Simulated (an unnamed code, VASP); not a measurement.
# Cross-check of Ti16N11O5 (random alloy of the rock-salt TiN-TiO line, x = 0.3125) between VASP and the unnamed code, part 2 of 2

One calculation is typed for both programs; each brings its own data sets. How far apart do they land? Of the first pair: The structure shown is the start of the unnamed-code relaxation below; VASP solves that cell, so the two are compared at the walk's first step.

VASP 6.6.1 and the unnamed code.

So far: Set-up; the unnamed code: relaxation, PBE.

## (3) VASP: single point, PBE, start cell, pair 1

Level of this step: PBE, no spin polarisation; plane waves and PAW (Ti_sv, N, O) (VASP).

The same cell, functional, mesh and smearing now go to VASP, with its own data sets.

Lines of VASP's logs that name or quote its potential files are left out.

File INCAR:

```
SYSTEM = Ti16N11O5
PREC = Accurate
ENCUT = 520
EDIFF = 1E-06
NELM = 120
ISMEAR = -1
SIGMA = 0.1
LREAL = Auto
ALGO = Normal
GGA = PE
NBANDS = 328
LASPH = .TRUE.
LORBIT = 11
LWAVE = .FALSE.
LCHARG = .FALSE.
ISIF = 2
GGA_COMPAT = .FALSE.
KPAR = 8
```

File POSCAR:

```
Ti16N11O5
1.0
    8.5187800000      0.0000000000      0.0000000000
    0.0000000000      8.5187800000      0.0000000000
    0.0000000000      0.0000000000      8.5187800000
Ti N O
32 22 10
Direct
    0.0038151003      0.9985584790      0.9987580381
    0.0040968308      0.2482045551      0.2507518682
    0.2492375669      0.9990984625      0.2526652878
    0.2500944971      0.2513740230      0.9974198183
    0.0021129786      0.9983941362      0.4997077046
    0.9983823975      0.2490732241      0.7483935493
    0.2473828412      0.0005517222      0.7538990325
    0.2482515102      0.2539682912      0.5001185616
    0.0002817305      0.5014450426      0.0007043262
    0.9995093194      0.7513751969      0.2519727003
    0.2482280327      0.5029358664      0.2511979415
    0.2526652878      0.7535703469      0.0051298425
    0.0003756406      0.5020554586      0.5007407164
    0.0005399834      0.7517860539      0.7494852549
    0.2504701377      0.5002829044      0.7484287656
    0.2528061530      0.7504243565      0.4991207661
    0.4991911987      0.0001056489      0.9985350015
    0.5009520143      0.2513857618      0.2474297963
    0.7493678672      0.0000821714      0.2467841639
    0.7508234747      0.2469250292      0.9999084376
    0.4999424800      0.9981828384      0.5029945603
    0.5038162742      0.2507870845      0.7471844560
    0.7471140234      0.0012912647      0.7518564865
    0.7518799640      0.2501062359      0.4995551006
    0.5012454835      0.5003181207      0.0001760816
    0.4992733701      0.7442849798      0.2524422511
    0.7496848140      0.4997194434      0.2500358032
    0.7505769606      0.7492974346      0.0011621382
    0.5051427552      0.4955521800      0.4984751338
    0.5000950840      0.7494735162      0.7531242737
    0.7470083744      0.5007407164      0.7511756378
    0.7513165031      0.7505652218      0.5006585450
    0.2474767514      0.0020308072      0.9946025135
    0.2494136484      0.2534283078      0.2451642137
    0.9974198183      0.9996032296      0.2479345634
    0.0026881784      0.2521253043      0.0011856158
    0.2491671343      0.4973247343      0.9991806338
    0.2521957369      0.7506708707      0.2520783492
    0.9967154921      0.7466092563      0.9988167320
    0.0008921465      0.5002946431      0.7526547229
    0.9984997852      0.7509878175      0.5001772554
    0.7516451886      0.9989458584      0.0028642599
    0.7504008790      0.2517379249      0.2477584818
    0.5007407164      0.0019955909      0.2479815185
    0.4962095511      0.2526300714      0.0009625791
    0.7520325680      0.2495779912      0.7485813696
    0.4985455664      0.0012208321      0.7473135825
    0.4997546597      0.2520431329      0.5017619894
    0.7514456295      0.5005528961      0.0015964727
    0.7551316034      0.7510347726      0.2497540728
    0.4973716894      0.4987920806      0.2476645717
    0.7521147394      0.5059409916      0.4994142354
    0.7493326509      0.7515982335      0.7492504795
    0.4998250923      0.7527251555      0.5008698429
    0.2478054369      0.9993684542      0.5012454835
    0.2480167348      0.2484158530      0.7499665445
    0.0017373380      0.9995445357      0.7479239985
    0.9984997852      0.2504466602      0.5049314573
    0.9992980215      0.5011515733      0.2498245054
    0.2452463850      0.4992851089      0.5019380709
    0.2495310361      0.7504360953      0.7509643400
    0.7546150975      0.9956355253      0.5029006501
    0.4995903169      0.7523142985      0.0005047671
    0.5030415153      0.4997429209      0.7485461533
```

File KPOINTS:

```
Automatic mesh
0
Gamma
2 2 2
0 0 0
```

Potentials, in the order of the species: Ti_sv, N and O (PBE family, release 64).

Run with:

```
> mpirun -np 8 vasp_std
```

Numbers of over 12 decimals in the logs are rounded to 6 here.

The program printed:

```text
[banner, memory and clock lines left out]
running    8 mpi-ranks, on    1 nodes
[...]
|                                                                             |
|           W    W    AA    RRRRR   N    N  II  N    N   GGGG   !!!           |
|           W    W   A  A   R    R  NN   N  II  NN   N  G    G  !!!           |
|           W    W  A    A  R    R  N N  N  II  N N  N  G       !!!           |
|           W WW W  AAAAAA  RRRRR   N  N N  II  N  N N  G  GGG   !            |
|           WW  WW  A    A  R   R   N   NN  II  N   NN  G    G                |
|           W    W  A    A  R    R  N    N  II  N    N   GGGG   !!!           |
|                                                                             |
|     For optimal performance we recommend to set                             |
|       NCORE = 2 up to number-of-cores-per-socket                            |
|     NCORE specifies how many cores store one orbital (NPAR=cpu/NCORE).      |
|     This setting can greatly improve the performance of VASP for DFT.       |
|     The default, NCORE=1 might be grossly inefficient on modern             |
|     multi-core architectures or massively parallel machines. Do your        |
|     Unfortunately you need to use the default for GW and RPA                |
|     calculations (for HF NCORE is supported but not extensively tested      |
|     yet).                                                                   |
|                                                                             |

 LDA part: xc-table for (Slater+PW92), standard interpolation
 POSCAR, INCAR and KPOINTS ok, starting setup
[...]
entering main loop
       N       E                     dE             d eps       ncg     rms          rms(c)
DAV:   1     0.971511990082E+04    0.97151E+04   -0.25364E+05  5248   0.216E+03
DAV:   2     0.144186760357E+04   -0.82733E+04   -0.80282E+04  5248   0.705E+02
DAV:   3    -0.497562065990E+03   -0.19394E+04   -0.18748E+04  6760   0.281E+02
DAV:   4    -0.736344735775E+03   -0.23878E+03   -0.23298E+03  7568   0.973E+01
[...]
DAV:  23    -0.608001199053E+03   -0.18570E-05   -0.18058E-05  7576   0.181E-02    0.934E-03
DAV:  24    -0.608001200796E+03   -0.17428E-05   -0.83033E-06  6024   0.129E-02    0.575E-03
DAV:  25    -0.608001201591E+03   -0.79468E-06   -0.26759E-06  4288   0.764E-03
   1 F= -.60800120E+03 E0= -.60760951E+03  d E =-.783374E+00
```

OUTCAR, selected parts (step 3):

```text
  Total       -0.1682507     -0.4037188     -0.6165156     -0.2188267     -0.0469324      0.4302345
  in kB       -0.4360488     -1.0463028     -1.5978002     -0.5671250     -0.1216330      1.1150225
  external PRESSURE =      -1.0267173 kB  Pullay stress =       0.0000000 kB

 POSITION                                       TOTAL-FORCE (eV/Angst)
 -----------------------------------------------------------------------------------
      0.03250      8.50650      8.50820        -0.479222      0.057943      1.176195
      0.03490      2.11440      2.13610        -0.451366     -0.917226     -1.004878
      2.12320      8.51110      2.15240         0.146206      0.238491     -1.286155
      2.13050      2.14140      8.49680        -0.074677     -0.028952      1.267910
      0.01800      8.50510      4.25690        -0.122243     -0.817074     -1.182526
      8.50500      2.12180      6.37540        -0.931531      1.167023      1.454452
      2.10740      0.00470      6.42230         1.335422     -0.094198      0.328986
      2.11480      2.16350      4.26040         1.037392     -0.392407     -1.124646
      0.00240      4.27170      0.00600        -0.012116     -0.155819     -1.152189
      8.51460      6.40080      2.14650         0.118888      1.057610     -0.234455
      2.11460      4.28440      2.13990         1.150175     -0.248053     -1.146567
      2.15240      6.41950      0.04370        -1.320560     -0.451300      0.639723
      0.00320      4.27690      4.26570        -1.292541      0.917112      1.021118
      0.00460      6.40430      6.38470        -1.131488     -1.309568      0.099583
[...]
-----------------------------------------------------------------------------------
    total drift:                               -0.065400     -0.033801      0.044303

  FREE ENERGIE OF THE ION-ELECTRON SYSTEM (eV)
  ---------------------------------------------------
  free  energy   TOTEN  =      -608.0012015907 eV

  energy  without entropy=     -607.2178277579  energy(sigma->0) =     -607.60951467

[... 1 further part left out ...]
```

The run ends at a pressure of -0.10 GPa, with forces up to 2.1 eV/Å.

## (4) Differences

Known differences besides the potentials themselves: the cutoff is 420 eV in the unnamed code and 520 eV in VASP (PREC = Accurate, projectors in real space). Total energies have different zeros and are not compared.

Forces on 9 of the 64 atoms, those with the largest forces and the largest differences (eV/Å; atoms numbered as in POSCAR):

```
atom        unnamed x, y, z           VASP x, y, z
 Ti6   -0.921, 1.165, 1.444   -0.932, 1.167, 1.454
 Ti8  1.043, -0.385, -1.113  1.037, -0.392, -1.125
Ti11  1.154, -0.255, -1.150  1.150, -0.248, -1.147
Ti13   -1.284, 0.914, 1.011   -1.293, 0.917, 1.021
Ti14  -1.127, -1.294, 0.103  -1.131, -1.310, 0.100
Ti15  -0.913, -0.033, 1.250  -0.911, -0.032, 1.272
Ti18  -0.200, -0.005, 0.262   -0.186, 0.006, 0.253
Ti24  -1.149, 1.009, -0.179  -1.170, 1.012, -0.188
Ti30   0.985, 1.050, -1.261   0.995, 1.055, -1.256
```

The forces differ by 6.7 meV/Å r.m.s., which is 1.1 % of the r.m.s. force of 0.591 eV/Å (both taken over all components).

## (5) the unnamed code: relaxation, PBE

This run makes the geometry at which the two programs are then compared. The cell compared in this pair holds 622.38 Å³, against 618.20 Å³ for the pair before.

The structure compared here is the end of the unnamed-code relaxation.

This is the run of step 2 again, met here at its other cell.

## (6) VASP: single point, PBE, relaxed cell, pair 2

The same cell, functional, mesh and smearing now go to VASP, with its own data sets.

Edit INCAR of step 3 so:

```diff
@@ -2,3 +2,3 @@
 PREC = Accurate
-ENCUT = 520
+ENCUT = 600
 EDIFF = 1E-06
```

File POSCAR:

```
Ti16N11O5
1.0
    8.5394480000     -0.0035830000     -0.0173450000
   -0.0035830000      8.5323230000      0.0062990000
   -0.0173450000      0.0062990000      8.5420320000
Ti N O
32 22 10
Direct
    0.0001500000      0.0010400000      0.0092600000
    0.9976400000      0.2405700000      0.2396800000
    0.2530800000      0.9997300000      0.2402200000
    0.2485500000      0.2511500000      0.0111300000
    0.0006100000      0.9861600000      0.4900500000
    0.9892600000      0.2575100000      0.7618800000
    0.2614300000      0.0003600000      0.7620200000
    0.2649400000      0.2502300000      0.4879000000
    0.9998100000      0.4990800000      0.9943300000
    0.9977300000      0.7592400000      0.2514300000
    0.2611200000      0.5007800000      0.2389600000
    0.2377000000      0.7492300000      0.0113200000
    0.9924800000      0.5129400000      0.5076100000
    0.9892500000      0.7434500000      0.7494300000
    0.2401100000      0.5004500000      0.7623200000
    0.2486400000      0.7496600000      0.4875800000
    0.4992600000      0.0114800000      0.0012000000
    0.5031200000      0.2471300000      0.2501300000
    0.7479900000      0.9989700000      0.2381100000
    0.7508300000      0.2533800000      0.0017700000
    0.5005900000      0.0022000000      0.4983900000
    0.5106700000      0.2403400000      0.7493900000
    0.7404700000      0.9998400000      0.7638600000
    0.7374600000      0.2603000000      0.4992800000
    0.5003600000      0.4889900000      0.0079000000
    0.5018000000      0.7536300000      0.2601700000
    0.7405700000      0.5017100000      0.2473100000
    0.7611400000      0.7472700000      0.0014600000
    0.5092100000      0.5005400000      0.4905000000
    0.5111400000      0.7605800000      0.7378800000
    0.7581700000      0.5003100000      0.7520700000
    0.7509900000      0.7409600000      0.4981600000
    0.2507100000      0.9989400000      0.9993500000
    0.2484400000      0.2512000000      0.2516100000
    0.0001400000      0.0008000000      0.2514200000
    0.0000900000      0.2496900000      0.9998900000
    0.2514100000      0.5014100000      0.0001000000
    0.2491600000      0.7486900000      0.2494500000
    0.0002400000      0.7503600000      0.9998800000
    0.9996600000      0.4995300000      0.7498100000
    0.0005600000      0.7498300000      0.5012800000
    0.7487400000      0.9989100000      0.9999200000
    0.7527600000      0.2498700000      0.2529100000
    0.5004900000      0.9997200000      0.2497500000
    0.4988900000      0.2509800000      0.9983300000
    0.7511300000      0.2490700000      0.7485400000
    0.5012000000      0.9994200000      0.7508800000
    0.5004800000      0.2530500000      0.5011000000
    0.7484300000      0.5012100000      0.9999600000
    0.7500400000      0.7503400000      0.2498600000
    0.5004200000      0.5013400000      0.2486000000
    0.7512500000      0.4995500000      0.4996500000
    0.7492600000      0.7520300000      0.7491700000
    0.4990900000      0.7508600000      0.5006000000
    0.2472600000      0.0020600000      0.5030800000
    0.2478800000      0.2505700000      0.7462300000
    0.0023800000      0.0021600000      0.7459400000
    0.0048600000      0.2490400000      0.5031800000
    0.0022700000      0.4979400000      0.2542100000
    0.2486300000      0.4981100000      0.5018100000
    0.2524700000      0.7505700000      0.7509000000
    0.7544200000      0.0029200000      0.5017100000
    0.4975000000      0.7483700000      0.9950900000
    0.4955300000      0.5023300000      0.7493500000
```

KPOINTS is that of step 3.

Run with:

```
> mpirun -np 8 vasp_std
```

The program printed:

```text
[banner, memory and clock lines left out]
running    8 mpi-ranks, on    1 nodes
[...]
[... a notice as in an earlier step ...]

 LDA part: xc-table for (Slater+PW92), standard interpolation
 POSCAR, INCAR and KPOINTS ok, starting setup
[...]
entering main loop
       N       E                     dE             d eps       ncg     rms          rms(c)
DAV:   1     0.102722028769E+05    0.10272E+05   -0.27734E+05  5248   0.237E+03
DAV:   2     0.158814547271E+04   -0.86841E+04   -0.84384E+04  5248   0.754E+02
DAV:   3    -0.473051904563E+03   -0.20612E+04   -0.19872E+04  6776   0.296E+02
DAV:   4    -0.736958506663E+03   -0.26391E+03   -0.25867E+03  7472   0.104E+02
[...]
DAV:  23    -0.610786879732E+03    0.12116E-05   -0.38479E-05  7432   0.275E-02    0.101E-02
DAV:  24    -0.610786881609E+03   -0.18774E-05   -0.94177E-06  6216   0.140E-02    0.771E-03
DAV:  25    -0.610786881888E+03   -0.27891E-06   -0.62799E-06  5504   0.113E-02
   1 F= -.61078688E+03 E0= -.61035044E+03  d E =-.872886E+00
```

From OUTCAR (step 6):

```text
  Total        1.2299845      1.2573709      1.1905770      0.0171970     -0.0031188      0.0028698
  in kB        3.1663144      3.2368145      3.0648689      0.0442698     -0.0080287      0.0073876
  external PRESSURE =       3.1559993 kB  Pullay stress =       0.0000000 kB

 POSITION                                       TOTAL-FORCE (eV/Angst)
 -----------------------------------------------------------------------------------
      0.00112      0.00893      0.07910         0.000350     -0.002955     -0.010754
      8.51428      2.05056      2.03157         0.001098      0.014518      0.014674
      2.15341      8.53063      2.05387         0.003202      0.001421      0.010999
      2.12139      2.14207      0.09234         0.000721      0.000672     -0.008809
     -0.00682      8.41732      4.19222        -0.002227      0.015140      0.011181
      8.43360      2.19841      6.49247         0.004237     -0.012186     -0.011183
      2.21925      0.00693      6.50467        -0.013375      0.000249     -0.011238
      2.25308      2.13717      4.16464        -0.015366      0.004580      0.007179
      8.51879      4.26099      8.47940        -0.002633      0.002529      0.013776
      8.51298      6.47609      2.13520        -0.002668     -0.011765     -0.005611
      2.22388      4.27339      2.03983        -0.013105     -0.003136      0.013415
      2.02695      6.39189      0.09729         0.013268     -0.000042     -0.007735
      8.46459      4.37621      4.32204         0.004433     -0.012290     -0.008177
      8.43199      6.34453      6.38918         0.008419      0.010485      0.005071
[...]
-----------------------------------------------------------------------------------
    total drift:                               -0.007312     -0.002145     -0.001743

  FREE ENERGIE OF THE ION-ELECTRON SYSTEM (eV)
  ---------------------------------------------------
  free  energy   TOTEN  =      -610.7868818881 eV

  energy  without entropy=     -609.9139963539  energy(sigma->0) =     -610.35043912

[... 3 further parts left out ...]
[key lines of the parts left out:]
E-fermi :  11.4449
```

The run ends at a pressure of 0.32 GPa, with forces up to 0.026 eV/Å.

## (7) Differences

What differs besides the data sets and the points named for the pairs above, as far as they apply: the cutoff is 420 eV in the unnamed code and 600 eV in VASP (PREC = Accurate, projectors in real space). Total energies have different zeros and are not compared.

Both answers:

```
      quantity  unnamed  VASP  difference
pressure (GPa)    0.00  0.32       -0.31
```

The largest component of a force difference here is 19 meV/Å.

## (8) Summary of results

```yaml
r_m_s_force_difference_single_point_pbe_start_cell_pair_1: 1.1 % of the r.m.s. force
difference_in_pressure_single_point_pbe_relaxed_cell_pair_2: -0.31 GPa
r_m_s_force_difference_single_point_pbe_relaxed_cell_pair_2: 6.6 meV/Å
```

The r.m.s. force difference is 6.6 meV/Å (single point, PBE, relaxed cell, pair 2), within the 12 meV/Å picked in this series as the mark of a large difference. Such differences can come from data sets, numerical settings and the points named under the comparisons, not from the functional's error against experiment.

[Lines on the potential files, build, host, timing and source positions are cut from VASP's logs without a mark.]

[Logs are printed without paths, hosts, clocks, repeated set-up lines and the standing remarks that a program may print on its own settings, such as how far it seeks lower states.]

[Hosts, paths, dates, database ids (printed as entryN), source tags and the programs' standing remarks are cut or masked in the printed files.]

[VASP runs that did not converge can be left out without a line of their own.]
